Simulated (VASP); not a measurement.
# Cr2HgS4 (space group P2/m): computed properties

Method: PBEsol GGA, VASP's PBE PAW potentials (set 64) (plane waves; VASP).

For Cr₂HgS₄, the space group is P2/m (10) and the cell is a = 5.9063 Å, b = 3.4651 Å, c = 6.9186 Å, α = γ = 90.00°, β = 103.30°. The volume per atom is 19.68 Å³/atom and the band gap (over mesh and band path) comes out as none (metal, semimetal or under 0.01 eV). The cell moment is 5.69 μB and the density is 5.22 g/cm³.

Cr$_{2}$HgS$_{4}$ is taken in the monoclinic space group P2/m (No. 10), Pearson symbol mP7. Cell: a = 5.906 Å, b = 3.465 Å, c = 6.919 Å, α = 90.00°, β = 103.30°, γ = 90.00°. Cr1 on 1f is coordinated by 6 S at 2.342–2.374 Å (octahedral). Cr2 on 1g is surrounded by 6 S at 2.343–2.376 Å (octahedral). Hg on 1d has 2 S at 2.434 Å (linear). S1 on 2m has 3 Cr at 2.342–2.343 Å and 1 Hg at 2.434 Å. S2 on 2n is coordinated by 3 Cr at 2.374–2.376 Å (trigonal pyramidal). (Neighbours: up to the widest gap in distance over summed covalent radii, below 1.35, at either atom; cation-cation and far metal-metal contacts left out.)

The run is spin-polarised with the Cr moments parallel (ferromagnetic). Antiferromagnetic orders, which could be lower in energy and change the gap, aren't compared here. Unless said otherwise, spin-orbit coupling is left out, though it shifts the bands of the heavy elements here.

The structure comes from a computed database's Cr2HgS4 entry (P2/m); how it stands against other phases isn't given here. It was relaxed first, which changed the volume by -5 %. Symmetry was kept, so distortions that lower it aren't found.
